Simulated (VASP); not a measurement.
# ZnGeAs2 (P1) in VASP: single point with r2SCAN

Aim: the single point of ZnGeAs2 with r2SCAN.

Everything below comes from runs of VASP 6.6.1. Logs are shortened: lines on timing, memory, paths and dates and some standing lists are left out, and cuts for length are marked.

### Step 1. The cell of the first run

The typed cell holds 16 atoms: a = 7.974 Å, b = 7.974 Å, c = 5.679 Å, α = 90.00°, β = 90.00°, γ = 90.00°.

### Step 2. Single point, r2SCAN

File POSCAR:

```
ZnGeAs2
1.0
    7.9736527125      0.0000000000      0.0000000000
    0.0000000000      7.9736527125      0.0000000000
    0.0000000000      0.0000000000      5.6785713029
Zn As Ge
4 8 4
Direct
    0.0029107112     -0.0013204739     -0.0078810316
    0.0013293782      0.5056165782     -0.0026577108
    0.5007397668     -0.0081568639     -0.0070565285
    0.5049247999      0.4956362087     -0.0030981384
   -0.0011660904      0.2503590352      0.2397930619
    0.2498720564     -0.0041487887      0.7565161677
   -0.0014722236      0.7466517811      0.2436193765
    0.2479309134      0.4999235788      0.7660745578
    0.4988801423      0.2550946314      0.2406617663
    0.7527151252      0.0011247041      0.7528006204
    0.4995817028      0.7539407868      0.2539666974
    0.7452149240      0.5011699335      0.7541879412
    0.2444693882      0.2508850175      0.5020741746
    0.2519941704      0.7482965731      0.5065890427
    0.7507141602      0.2494729921      0.5039711307
    0.7526162998      0.7545035151      0.4981326903
```

File INCAR.step1:

```
PREC = Accurate ; ENCUT = 520
ISMEAR = -1 ; SIGMA = 0.02
LREAL = Auto ; LASPH = True
NELM = 100 ; NBANDS = 86
GGA = PE ; ALGO = Normal
EDIFF = 1E-4 ; LWAVE = True
LCHARG = False
```

File INCAR.step2:

```
PREC = Accurate ; ENCUT = 520
EDIFF = 1E-6 ; ISMEAR = -1
SIGMA = 0.02 ; LREAL = Auto
LASPH = True ; NELM = 100
ALGO = Normal ; ISIF = 2
LWAVE = False ; LCHARG = False
METAGGA = R2SCAN ; LMIXTAU = True
NBANDS = 86 ; ISTART = 1
```

File KPOINTS:

```
regular mesh
0
Gamma
  2 2 2
```

Potentials or basis: VASP PAW PBE potentials, release 64 (Zn, As, Ge_d).

Run with:

```sh
cat potpaw_PBE.64/Zn/POTCAR potpaw_PBE.64/As/POTCAR potpaw_PBE.64/Ge_d/POTCAR > POTCAR
cp INCAR.step1 INCAR
mpirun -np 1 vasp_std > vasp.out
cp INCAR.step2 INCAR
mpirun -np 1 vasp_std > vasp.out
```

OUTCAR:

```text
PREC = Accurate
   ENCUT = 520
   EDIFF = 1E-6
   ISMEAR = -1
   LREAL = Auto
   LASPH = True
   NELM = 100
   ISIF = 2
   METAGGA = R2SCAN
   ISTART = 1

 ion  position               nearest neighbor table
   1  0.003  0.999  0.992-   6 2.38  10 2.41   5 2.45   7 2.47
   2  0.001  0.506  0.997-   8 2.36   7 2.38   5 2.46  12 2.47
   3  0.501  0.992  0.993-  11 2.41   6 2.41  10 2.43   9 2.53
   4  0.505  0.496  0.997-  12 2.36   9 2.37   8 2.43  11 2.52
   5  0.999  0.250  0.240-   1 2.45   2 2.46  13 2.46  15 2.48
   6  0.250  0.996  0.757-   1 2.38   3 2.41  14 2.43  13 2.49
[... 8 lines left out ...]
  15  0.751  0.249  0.504-  10 2.43  12 2.46   5 2.48   9 2.50
  16  0.753  0.755  0.498-   7 2.44  10 2.44  11 2.45  12 2.49

  LATTYP: Found a simple tetragonal cell.
 ALAT       =     7.9736527125
 C/A-ratio  =     0.7121668710

  Lattice vectors:

 A1 = (   7.9736527125,   0.0000000000,   0.0000000000)
 A2 = (   0.0000000000,   7.9736527125,   0.0000000000)
 A3 = (   0.0000000000,   0.0000000000,   5.6785713029)

Analysis of symmetry for initial positions (statically):
=====================================================================
 Subroutine PRICEL returns:
 Original cell was already a primitive cell.

 Routine SETGRP: Setting up the symmetry group for a
 simple tetragonal supercell.

 Subroutine GETGRP returns: Found  1 space group operations
 (whereof  1 operations were pure point group operations)
 out of a pool of 16 trial point group operations.

The static configuration has the point symmetry C_1 .

Analysis of symmetry for dynamics (positions and initial velocities):
=====================================================================
 Subroutine PRICEL returns:
 Original cell was already a primitive cell.

 Routine SETGRP: Setting up the symmetry group for a
 simple tetragonal supercell.

 Subroutine GETGRP returns: Found  1 space group operations
 (whereof  1 operations were pure point group operations)
 out of a pool of 16 trial point group operations.

The dynamic configuration has the point symmetry C_1 .

 Subroutine INISYM returns: Found  1 space group operations
 (whereof  1 operations are pure point group operations),
 and found     1 'primitive' translations

----------------------------------------------------------------------------------------

                                     Primitive cell

  volume of cell :     361.0387

  direct lattice vectors                    reciprocal lattice vectors
     7.973652712  0.000000000  0.000000000     0.125413037  0.000000000  0.000000000
     0.000000000  7.973652712  0.000000000     0.000000000  0.125413037  0.000000000
     0.000000000  0.000000000  5.678571303     0.000000000  0.000000000  0.176100633

  length of vectors
     7.973652712  7.973652712  5.678571303     0.125413037  0.125413037  0.176100633

  position of ions in fractional coordinates (direct lattice)
     0.002910711  0.998679526  0.992118968
     0.001329378  0.505616578  0.997342289
     0.500739767  0.991843136  0.992943471
     0.504924800  0.495636209  0.996901862
     0.998833910  0.250359035  0.239793062
     0.249872056  0.995851211  0.756516168
[... 8 lines left out ...]
     0.750714160  0.249472992  0.503971131
     0.752616300  0.754503515  0.498132690

  ion indices of the primitive-cell ions
   primitive index   ion index
                 1           1
                 2           2
                 3           3
                 4           4
                 5           5
                 6           6
[... 8 lines left out ...]
                15          15
                16          16

----------------------------------------------------------------------------------------

 KPOINTS: regular mesh

Automatic generation of k-mesh.
 Grid dimensions read from file:
 generate k-points for:    2    2    2

 Generating k-lattice:

  Cartesian coordinates                     Fractional coordinates (reciprocal lattice)
     0.062706518  0.000000000  0.000000000     0.500000000  0.000000000  0.000000000
     0.000000000  0.062706518  0.000000000     0.000000000  0.500000000  0.000000000
     0.000000000  0.000000000  0.088050316     0.000000000  0.000000000  0.500000000

  Length of vectors
     0.062706518  0.062706518  0.088050316

  Shift w.r.t. Gamma in fractional coordinates (k-lattice)
     0.000000000  0.000000000  0.000000000

 Subroutine IBZKPT returns following result:
 ===========================================

 Found      8 irreducible k-points:

 Following reciprocal coordinates:
            Coordinates               Weight
  0.000000  0.000000  0.000000      1.000000
  0.500000  0.000000  0.000000      1.000000
  0.000000  0.500000  0.000000      1.000000
  0.500000  0.500000  0.000000      1.000000
  0.000000  0.000000  0.500000      1.000000
  0.500000  0.000000  0.500000      1.000000
  0.000000  0.500000  0.500000      1.000000
  0.500000  0.500000  0.500000      1.000000
   k-points           NKPTS =      8   k-points in BZ     NKDIM =      8   number of bands    NBANDS=     86
   number of dos      NEDOS =    301   number of ions     NIONS =     16
   total plane-waves  NPLWV = 151200
   dimension x,y,z NGX =    60 NGY =   60 NGZ =   42
   dimension x,y,z NGXF=   120 NGYF=  120 NGZF=   84
   ions per type =               4   8   4
   NGX,Y,Z   is equivalent  to a cutoff of  12.51, 12.51, 12.30 a.u.
   NGXF,Y,Z  is equivalent  to a cutoff of  25.02, 25.02, 24.59 a.u.
 SYSTEM =  unknown system
   PREC   = accura    normal or accurate (medium, high low for compatibility)
   ISTART =      1    job   : 0-new  1-cont  2-samecut
   ICHARG =      0    charge: 1-file 2-atom 10-const
   ISPIN  =      1    spin polarized calculation?
   LNONCOLLINEAR =      F non collinear calculations
   LSORBIT =      F    spin-orbit coupling
   LASPH  =      T    aspherical Exc in radial PAW
   ENCUT  =  520.0 eV  38.22 Ry    6.18 a.u.  14.83 14.83 10.56*2*pi/ulx,y,z
   NELM   =    100;   NELMIN=  2; NELMDL=  0     # of ELM steps
   EDIFF  = 0.1E-05   stopping-criterion for ELM
   LREAL  =      T    real-space projection
   EDIFFG = 0.1E-04   stopping-criterion for IOM
   NSW    =      0    number of steps for IOM
[... 5 lines left out ...]
   TEBEG  =    0.0;   TEEND  =   0.0 temperature during run
   PSTRESS=    0.0 pullay stress
   NELECT =     144.0000    total number of electrons
   NUPDOWN=      -1.0000    fix difference up-down
   EMIN   =  10.00;   EMAX   =-10.00  energy-range for DOS
   EFERMI =   0.00;   METHOD = LEGACY
   ISMEAR =    -1;   SIGMA  =   0.02  broadening in eV -4-tet -1-fermi 0-gaus
   EFERMI_NEDOS =   21; number of points for ismear=-14 and -15
   IALGO  =     38    algorithm
   IMIX   =      4    mixing-type and parameters
     AMIX     =   0.40;   BMIX     =  1.00
     AMIX_MAG =   1.60;   BMIX_MAG =  1.00
  volume/ion in A,a.u.               =      22.56       152.28
  Fermi-wavevector in a.u.,A,eV,Ry     =   1.205067  2.277246 19.758187  1.452186
  Thomas-Fermi vector in A             =   2.340774
   LORBIT       =      0    0 simple, 1 ext, 2 COOP (PROOUT), +10 PAW based schemes
   METAGGA = R2SCAN    functional components
   LHFCALC =     F    Hartree Fock is set to
   AEXX    =    0.0000 exact exchange contribution
   IVDW    =     0    specifies the selected vdW correction
   LEPSILON=     F    determine dielectric tensor
   LRPA    =     F    only Hartree local field effects (RPA)
 non-spin polarized calculation
  energy-cutoff  :      520.00
  volume of cell :      361.04
 maximum number of plane-waves:      9752
 NGX is ok and might be reduce to    60
   NGX = 29   NGY = 29   NGZ = 21

 number of electron     144.0000001 magnetization

 Free energy of the ion-electron system (eV)
  ---------------------------------------------------
  ext. energy  EPLUGINS =         0.00000000
  ---------------------------------------------------
  free energy    TOTEN  =      -211.41054285 eV

  energy without entropy =     -211.39873321  energy(sigma->0) =     -211.40463803

 E-fermi :   3.2851     XC(G=0): -10.1849

 val. band max:        3.2714990818   @ k =   0.0000   0.0000   0.0000
 cond. band min:       3.3936187021   @ k =   0.0000   0.0000   0.0000
 fundamental gap:      0.1221196203
 Fermi energy:         3.2850952763

 k-point     1 :       0.0000    0.0000    0.0000
  band No.  band energies     occupation
      1     -22.3847      2.00000
      2     -22.3841      2.00000
      3     -22.3718      2.00000
      4     -22.3698      2.00000
      5     -22.3693      2.00000
      6     -22.3611      2.00000
[... 76 lines left out ...]
     83       6.8607      0.00000
     84       7.5112      0.00000

 k-point     2 :       0.5000    0.0000    0.0000
  band No.  band energies     occupation
      1     -22.3843      2.00000
      2     -22.3841      2.00000
      3     -22.3723      2.00000
      4     -22.3698      2.00000
      5     -22.3681      2.00000
      6     -22.3609      2.00000
[... 511 lines left out ...]
     83       7.0129      0.00000
     84       7.0609      0.00000

 k-point     8 :       0.5000    0.5000    0.5000
  band No.  band energies     occupation
      1     -22.3844      2.00000
      2     -22.3841      2.00000
      3     -22.3723      2.00000
      4     -22.3691      2.00000
      5     -22.3680      2.00000
      6     -22.3620      2.00000
[... 76 lines left out ...]
     83       8.1319      0.00000
     84       8.1538      0.00000
 [bands above 84 left out]

------------------------ aborting loop because EDIFF is reached ----------------------------------------

  FORCE on cell =-STRESS in cart. coord.  units (eV):
  Direction    XX          YY          ZZ          XY          YZ          ZX
  --------------------------------------------------------------------------------------
  -------------------------------------------------------------------------------------
  Total        3.3266458      1.7261539      0.4247929     -0.0080069     -0.2935603     -1.1756486
  in kB       14.7626194      7.6601342      1.8850989     -0.0355319     -1.3027294     -5.2171629
  external PRESSURE =       8.1026175 kB  Pullay stress =       0.0000000 kB

 VOLUME and BASIS-vectors are now :
 -----------------------------------------------------------------------------
  energy-cutoff  :      520.00
  volume of cell :      361.04
      direct lattice vectors                 reciprocal lattice vectors
     7.973652712  0.000000000  0.000000000     0.125413037  0.000000000  0.000000000
     0.000000000  7.973652712  0.000000000     0.000000000  0.125413037  0.000000000
     0.000000000  0.000000000  5.678571303     0.000000000  0.000000000  0.176100633

 POSITION                                       TOTAL-FORCE (eV/Angst)
 -----------------------------------------------------------------------------------
      0.02321      7.96312      5.63382        -0.109035     -0.080617      0.404352
      0.01060      4.03161      5.66348        -0.428138     -0.357663      0.054805
      3.99272      7.90861      5.63850         0.070097      0.477454      0.221677
      4.02610      3.95203      5.66098        -0.341598      0.566965      0.232595
      7.96435      1.99628      1.36168        -0.152280      0.003230      0.042366
      1.99239      7.94057      4.29593         0.115956      0.319009     -0.079700
[... 8 lines left out ...]
      5.98593      1.98921      2.86184        -0.125544      0.206224     -0.549044
      6.00110      6.01615      2.82868        -0.106769     -0.307096      0.092257
 -----------------------------------------------------------------------------------
    total drift:                                0.010593     -0.016113     -0.004271

  FREE ENERGIE OF THE ION-ELECTRON SYSTEM (eV)
  ---------------------------------------------------
  free  energy   TOTEN  =      -211.4105428452 eV

  energy  without entropy=     -211.3987332111  energy(sigma->0) =     -211.40463803
```

Wall time 21 min (1 thread of Intel Xeon Platinum 8259CL at 2.50GHz (Skylake/Cascade Lake), shared host); peak memory 0.5 GiB.

What came out:

```
Free energy            : -211.4105 eV
Pressure               : 0.8 GPa
Largest force          : 0.817 eV/Å
Band gap on the k mesh : zero (bands 72 and 73 overlap by 0.15 eV)
```

Forces on the atoms (eV/Å):
```
Zn  -0.109 -0.081  0.404
Zn  -0.428 -0.358  0.055
Zn   0.070  0.477  0.222
Zn  -0.342  0.567  0.233
As  -0.152  0.003  0.042
As   0.116  0.319 -0.080
As   0.304  0.458  0.101
As   0.288 -0.049 -0.313
As  -0.057 -0.731  0.360
As  -0.119 -0.052  0.303
As   0.037 -0.439 -0.452
As   0.586  0.161 -0.036
Ge   0.353 -0.039 -0.149
Ge  -0.315 -0.137 -0.233
Ge  -0.126  0.206 -0.549
Ge  -0.107 -0.307  0.092
```

Caveat: the k points lie up to 0.55 Å⁻¹ apart; the atoms stand as in a frame of molecular dynamics; semilocal functionals underestimate gaps, and a narrow one can read as zero; the PAW data sets were made with another functional, which shifts forces and pressure a little.

The gap in the log of VASP goes by the Fermi energy; the results here count the filled bands.